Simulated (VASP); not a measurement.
OSZICAR of a VASP run on SnGe215:

OSZICAR:
```
       N       E                     dE             d eps       ncg     rms          rms(c)
DAV:   1    -0.967859192386E+03   -0.96786E+03   -0.38277E-04  2760   0.372E-02    0.181E-02
RMM:   2    -0.967859087885E+03    0.10450E-03   -0.27232E-04  2390   0.757E-03    0.376E-03
RMM:   3    -0.967859093026E+03   -0.51407E-05   -0.74607E-05  2483   0.407E-03    0.377E-03
RMM:   4    -0.967859092513E+03    0.51224E-06   -0.33649E-06  1980   0.149E-03
   1 F= -.96785909E+03 E0= -.96782053E+03  d E =-.771300E-01  mag=     1.0000
```

Q: Which electronic solver shows in the log?

A: It is blocked Davidson (ALGO = Normal, or the opening steps of other solvers) and then RMM-DIIS (ALGO = Fast or VeryFast). The INCAR had ALGO = Fast.

Q: How was spin treated?

A: Collinear spin (ISPIN = 2): the summary line carries one mag value, 1.00 μB in the cell.

Q: Can the final energy be trusted as converged?

A: The calculation finished and met its thresholds. It stopped with EDIFF = 1E-6, NELM = 100 (PBE GGA, plane waves, VASP's PBE PAW potentials (set 64)). The cell is charged, with a uniform compensating background.  The supercell is sampled at Γ alone, which is coarse: total energies, pressure and levels can be off, energies of defects by several tenths of an eV.

The cell is a supercell with a defect, built from Ge (diamond): Sn_Ge, charge +1. The total moment is imposed (NUPDOWN), so this need not be the lowest spin state.
